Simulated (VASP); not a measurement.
```
AlNi
1.0
    2.94780     0.00000     0.00000
    0.00000     2.94780     0.00000
    0.00000     0.00000     2.94780
Al Ni
1 1
Cartesian
  1.59390   1.52390   1.47390
  0.00000   0.00000   0.00000
```

Method: PBE GGA, VASP's PBE PAW potentials (set 64) (plane waves; VASP). Run with 400 eV cut-off, 9×9×9 Γ-centred mesh, first-order Methfessel-Paxton smearing of 0.10 eV, potentials Al Ni.

Task: The ions are relaxed. Which structure does the run end with?

Result: 
```
AlNi
1.0
    2.94780     0.00000     0.00000
    0.00000     2.94780     0.00000
    0.00000     0.00000     2.94780
Al Ni
1 1
Cartesian
  1.53402   1.49789   1.47390
  0.05988   0.02601   0.00000
```
Space group Pm-3m (221), at a tolerance of 0.03 Å.

Task: How much energy does the relaxation gain?

Result: The energy (σ→0) changes by -19.0 meV/atom, in 4 ionic steps.

The compound is NiAl in the CsCl type structure. In the starting cell atoms are displaced from their ideal sites. This run relaxes the ions in a fixed cell. Symmetry was kept, so distortions that lower it aren't found. The run is not spin-polarised, so no magnetic state was tried. The electron count is odd and the run is not spin-polarised, which forces a metal.
